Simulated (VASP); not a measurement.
## A VASP 6.6.1 single-point calculation on LuP

INCAR

```
NBANDS = 14
PREC = Accurate
AMIX = 0.1
GGA = PS
LASPH = .TRUE.
LREAL = .FALSE.
LCHARG = .FALSE.
SIGMA = 0.02
ISIF = 2
ISMEAR = -1
EDIFF = 1E-7
IBRION = -1
ISYM = 3
NSW = 0
LWAVE = .FALSE.
NELM = 120
ENCUT = 520
```

KPOINTS

```
KPOINTS created by Atomic Simulation Environment
0
Gamma
8 8 8
0 0 0
```

POSCAR

```
Lu P
 1.0000000000000000
    -0.0000000000000000    2.7599572900502949    2.7599572900502949
     2.7599572900502949    0.0000000000000000    2.7599572900502949
     2.7599572900502949    2.7599572900502949   -0.0000000000000000
 Lu  P
   1   1
Cartesian
  0.0000000000000000  0.0000000000000000  0.0000000000000000
  2.7599572900502944  2.7599572900502944  2.7599572900502944
```

The recommended PBE PAW datasets give the neutral cell 14 valence electrons.

Command

```
mpirun -np 1 vasp_std
```

OSZICAR

```
N       E                     dE             d eps       ncg     rms          rms(c)
DAV:   1     0.365880409749E+02    0.36588E+02   -0.64053E+03  1212   0.106E+03
DAV:   2    -0.125686759686E+02   -0.49157E+02   -0.46768E+02  1350   0.397E+02
DAV:   3    -0.142347559584E+02   -0.16661E+01   -0.16462E+01  1254   0.493E+01
DAV:   4    -0.142503418039E+02   -0.15586E-01   -0.15441E-01  1216   0.269E+00
DAV:   5    -0.142504511398E+02   -0.10934E-03   -0.10932E-03  1068   0.244E-01
```

Standard output (part)

```
POSCAR found type information on POSCAR LuP
 POSCAR found :  2 types and       2 ions
 LDA part: xc-table for (Slater+PW92), standard interpolation
 POSCAR, INCAR and KPOINTS ok, starting setup
 WAVECAR not read
 entering main loop
|                     _     ____    _    _    _____     _                     |
|                    | |   | |_) | | |  | | | |  __    | |                    |
|                    |_|   |  _ <  | |  | | | | |_ |   |_|                    |
|                     _    | |_) | | |__| | | |__| |    _                     |
|     internal error in CHECK_FULL_KPOINTS: KPOINTS_FULL not properly         |
|     initialised                                                             |
|     If you are not a developer, you should not encounter this problem.      |
|     Please submit a bug report.                                             |
```

VASP stopped with an error.

The run took about 8.5 s on one core of a shared host (Intel Xeon Platinum 8488C) and held 0.14 GiB at most.
